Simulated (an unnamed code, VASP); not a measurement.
# Cross-check of TaSe2 (2H-TaSe2 monolayer) between VASP and the unnamed code, part 2 of 2

Aim: how closely do two programs agree when they are given the same cell, functional and k mesh? Of the first pair: The structure shown is the start of the unnamed-code relaxation below; VASP solves that cell, so the two are compared at the walk's first step.

VASP 6.6.1 and the unnamed code.

So far: Set-up; the unnamed code: relaxation, LDA; VASP: single point, LDA, start cell, pair 1.

## (3) VASP: single point, LDA, start cell, pair 1 (continued)

Level of this step: LDA; plane waves and PAW (Se, Ta_pv) (VASP).

Numbers of over 12 decimals in the logs are rounded to 6 here.

From OUTCAR (step 3):

```text
ion  position               nearest neighbor table
   1  0.333  0.667  0.287-   3 2.75   3 2.75   3 2.75
   2  0.333  0.667  0.407-   3 2.75   3 2.75   3 2.75
   3  0.000  0.000  0.347-   2 2.75   2 2.75   2 2.75   1 2.75   1 2.75   1 2.75

  LATTYP: Found a hexagonal cell.
 ALAT       =     3.4700000000
 C/A-ratio  =     9.0303671470

 Subroutine GETGRP returns: Found 12 space group operations
 (whereof  6 operations were pure point group operations)

The static configuration has the point symmetry C_3v.
 The point group associated with its full space group is D_3h.

 Found     19 irreducible k-points:

   k-points           NKPTS =     19   k-points in BZ     NKDIM =     19   number of bands    NBANDS=     17

   dimension x,y,z NGX =    24 NGY =   24 NGZ =  210
   dimension x,y,z NGXF=    48 NGYF=   48 NGZF=  420

   ENCUT  =  400.0 eV  29.40 Ry    5.42 a.u.   5.66  5.66 51.10*2*pi/ulx,y,z

   NELECT =      23.0000    total number of electrons

 k-points in reciprocal lattice and weights: Automatic mesh
   0.00000000  0.00000000  0.00000000       0.007
   0.08333333 -0.00000000  0.00000000       0.042
   0.16666667 -0.00000000  0.00000000       0.042
   0.25000000 -0.00000000  0.00000000       0.042
   0.33333333  0.00000000  0.00000000       0.042
   0.41666667  0.00000000  0.00000000       0.042
   0.50000000 -0.00000000  0.00000000       0.021
   0.08333333  0.08333333  0.00000000       0.042
   0.16666667  0.08333333  0.00000000       0.083
[...]
0.33333333  0.25000000  0.00000000       0.083
   0.33333333  0.33333333  0.00000000       0.014

 dipolmoment           0.000000      0.000000      0.000011 electrons x Angstroem

 average (electrostatic) potential at core
       1 -67.4980       2 -67.4980       3 -47.3065

 E-fermi :  -3.6146

 k-point     1 :       0.0000    0.0000    0.0000
  band No.  band energies     occupation
    ...
      7      -5.5456      2.00000
      8      -4.7006      2.00000
      9      -4.7006      2.00000
     10      -3.8230      1.96950
     11      -3.8230      1.96950
     12      -3.4873      0.14536
     13      -0.8855      0.00000
     14      -0.8855      0.00000
     15      -0.6116      0.00000
     16      -0.6116      0.00000
    ...

 k-point     2 :       0.0833   -0.0000    0.0000
  band No.  band energies     occupation
    ...
      7      -5.6062      2.00000
      8      -5.0384      2.00000
      9      -4.6301      2.00000
     10      -4.0216      1.99942
     11      -3.9798      1.99865
     12      -3.4889      0.14964
     13      -1.2343      0.00000
     14      -0.9507      0.00000
     15      -0.7843      0.00000
     16      -0.4744      0.00000
    ...

 k-point     3 :       0.1667   -0.0000    0.0000
  band No.  band energies     occupation
    ...
      8      -5.8075      2.00000
      9      -4.5643      2.00000
     10      -4.4471      2.00000
     11      -4.3441      2.00000
     12      -3.5741      0.61524
     13      -1.6206      0.00000
     14      -1.0750      0.00000
     15      -0.8933      0.00000
     16      -0.1777      0.00000
     17       1.2918      0.00000

  Total       -4.8448078     -4.8448073    -11.0774498      0.0000000      0.0000000      0.0000000
  in kB      -23.7554189    -23.7554165    -54.3157689      0.0000000      0.0000000      0.0000000
  external PRESSURE =     -33.9422014 kB  Pullay stress =       0.0000000 kB

  energy-cutoff  :      400.00
  volume of cell :      326.76
      direct lattice vectors                 reciprocal lattice vectors
     3.470000000  0.000000000  0.000000000     0.288184438  0.166383371  0.000000000
    -1.735000000  3.005108000  0.000000000     0.000000000  0.332766742  0.000000000
     0.000000000  0.000000000 31.335374000     0.000000000  0.000000000  0.031912815

 POSITION                                       TOTAL-FORCE (eV/Angst)
 -----------------------------------------------------------------------------------
      0.00000      2.00340      9.00000         0.000000      0.000000      2.934482
      0.00000      2.00340     12.76769         0.000000     -0.000000     -2.934482
      0.00000      0.00000     10.88384        -0.000000      0.000000      0.000000
 -----------------------------------------------------------------------------------
    total drift:                               -0.000000      0.000255      0.000790

  FREE ENERGIE OF THE ION-ELECTRON SYSTEM (eV)
  ---------------------------------------------------
  free  energy   TOTEN  =       -22.6530102774 eV

  energy  without entropy=      -22.6212942188  energy(sigma->0) =      -22.63715225

 vacuum level on the upper side and lower side of the slab         1.942         1.942

 total charge
# of ion       s       p       d       tot
------------------------------------------
    1        1.481   2.271   0.036   3.788
    2        1.481   2.271   0.036   3.788
    3        0.267   6.123   2.182   8.572
--------------------------------------------------
tot          3.228  10.665   2.254  16.148

[... 3 further parts left out ...]
```

This run has no spin polarisation. Its electron count is odd, so without a moment it is a metal by construction.

## (4) Side by side

Known differences besides the potentials themselves: the two LDA forms differ slightly; the unnamed code cuts the interaction across the vacuum, VASP repeats the sheet with a dipole correction (LDIPOL); the data sets hold 45 valence electrons in the unnamed code (on its default PAW (the set named soft_2) files) and 23 in VASP; the cutoff is 420 eV in the unnamed code and 400 eV in VASP; VASP's log shows a relativistic correction to its local exchange, the unnamed code's none. Total energies have different zeros and are not compared.

Forces (eV/Å; atoms numbered as in POSCAR):

```
atom       unnamed x, y, z          VASP x, y, z
 Se1   0.000, 0.000, 2.975   0.000, 0.000, 2.934
 Se2  0.000, 0.000, -2.975  0.000, 0.000, -2.934
 Ta3   0.000, 0.000, 0.000   0.000, 0.000, 0.000
```

The forces differ by 19 meV/Å r.m.s., which is 1.4 % of the r.m.s. force of 1.383 eV/Å (both taken over all components). Where the cell holds vacuum, a pressure given here is an average over it and none of the material.

## (5) the unnamed code: relaxation, LDA

This run makes the geometry at which the two programs are then compared.

The structure compared here is the end of the unnamed-code relaxation.

This is the run of step 2 again, met here at its other cell.

## (6) VASP: single point, LDA, relaxed cell, pair 2

The same cell, functional (in two slightly different forms), mesh and smearing now go to VASP, with its own data sets.

Contents of INCAR:

```
SYSTEM = TaSe2
PREC = Accurate
ENCUT = 400
EDIFF = 1E-06
NELM = 120
ISMEAR = -1
SIGMA = 0.05
LREAL = .FALSE.
ALGO = Normal
GGA = CA
NBANDS = 17
LASPH = .TRUE.
LORBIT = 11
LWAVE = .FALSE.
LCHARG = .FALSE.
ISIF = 2
LDIPOL = .TRUE.
IDIPOL = 3
DIPOL = 0.5 0.5 0.347
LVHAR = .TRUE.
GGA_COMPAT = .FALSE.
NELMDL = -8
```

Contents of POSCAR:

```
TaSe2
1.0
    3.3950420433      0.0000000000      0.0000000000
   -1.6975210216      2.9401926564      0.0000000000
    0.0000000000      0.0000000000     31.3353743585
Se Ta
2 1
Direct
    0.3333333333      0.6666666667      0.2944357306
    0.3333333333      0.6666666667      0.4002324399
    0.0000000000      0.0000000000      0.3473340852
```

Contents of KPOINTS:

```
Automatic mesh
0
Gamma
12 12 1
0 0 0
```

PAW data sets: Se and Ta_pv (LDA family, release 64).

On the command line:

```sh
$ mpirun -np 1 vasp_std
```

The program printed:

```text
[... set-up lines as in an earlier step ...]
 entering main loop
       N       E                     dE             d eps       ncg     rms          rms(c)
DAV:   1     0.124128758849E+03    0.12413E+03   -0.88502E+03   814   0.779E+02
DAV:   2    -0.108731396890E+02   -0.13500E+03   -0.13300E+03   873   0.176E+02
DAV:   3    -0.244394902493E+02   -0.13566E+02   -0.13452E+02   957   0.581E+01
DAV:   4    -0.246274229367E+02   -0.18793E+00   -0.18734E+00   922   0.802E+00
[...]
DAV:  23    -0.234948552296E+02   -0.41759E-05   -0.17737E-07   567   0.955E-04    0.455E-04
DAV:  24    -0.234948570168E+02   -0.17872E-05   -0.62175E-08   611   0.810E-04    0.238E-04
DAV:  25    -0.234948575177E+02   -0.50083E-06   -0.65841E-09   439   0.242E-04
   1 F= -.23494858E+02 E0= -.23484955E+02  d E =-.198056E-01
```

Parts of OUTCAR (step 6):

```text
  Total        0.1821984      0.1821984      0.2460161      0.0000000      0.0000000      0.0000000
  in kB        0.9332529      0.9332529      1.2601386      0.0000000      0.0000000      0.0000000
  external PRESSURE =       1.0422148 kB  Pullay stress =       0.0000000 kB

 POSITION                                       TOTAL-FORCE (eV/Angst)
 -----------------------------------------------------------------------------------
     -0.00000      1.96013      9.22625        -0.000000      0.000000     -0.081359
     -0.00000      1.96013     12.54143         0.000000     -0.000000      0.081359
      0.00000      0.00000     10.88384         0.000000     -0.000000      0.000000
 -----------------------------------------------------------------------------------
    total drift:                               -0.000000      0.000000      0.000082

  FREE ENERGIE OF THE ION-ELECTRON SYSTEM (eV)
  ---------------------------------------------------
  free  energy   TOTEN  =       -23.4948575177 eV

  energy  without entropy=      -23.4750518765  energy(sigma->0) =      -23.48495470

[... 1 part as in an earlier step ...]

[... 2 further parts left out ...]
[key lines of the parts left out:]
E-fermi :  -3.6237
```

## (7) Comparison

What differs besides the data sets and the points named for the pairs above, as far as they apply: the data sets hold 45 valence electrons in the unnamed code (on its default PAW (the set named soft_2) files) and 23 in VASP. Total energies have different zeros and are not compared.

Forces (eV/Å; atoms numbered as in POSCAR):

```
atom       unnamed x, y, z          VASP x, y, z
 Se1  0.000, 0.000, -0.001  0.000, 0.000, -0.081
 Se2   0.000, 0.000, 0.001   0.000, 0.000, 0.081
 Ta3   0.000, 0.000, 0.000   0.000, 0.000, 0.000
```

The forces differ by 38 meV/Å r.m.s., where the r.m.s. force is 0.000 eV/Å in the unnamed code and 0.038 eV/Å in VASP: the atoms lie near their places of rest in the unnamed code, so a percentage would say little (all taken over all components). Where the cell holds vacuum, a pressure given here is an average over it and none of the material.

## (8) What came out

| Item | Value |
| --- | --- |
| r.m.s. force difference (single point, LDA, start cell, pair 1) | 1.4 % of the r.m.s. force |
| r.m.s. force difference (single point, LDA, relaxed cell, pair 2) | 38 meV/Å |

The r.m.s. force difference is 38 meV/Å (single point, LDA, relaxed cell, pair 2), beyond the 12 meV/Å picked in this series as the mark of a large difference. The data sets hold unlike numbers of valence electrons (45 in the unnamed code and 23 in VASP), so part of the differences may come from the potentials. What causes the difference of the single point, LDA, relaxed cell, pair 2 pair stays open here. How closely two codes agree says nothing of how well the functional describes the real material.

[Lines on the potential files, build, host, timing and source positions are cut from VASP's logs without a mark.]

[Logs are printed without paths, hosts, clocks, repeated set-up lines and the standing remarks that a program may print on its own settings, such as how far it seeks lower states.]

[Hosts, paths, dates, database ids (printed as entryN), source tags and the programs' standing remarks are cut or masked in the printed files.]

[VASP runs that did not converge can be left out without a line of their own.]
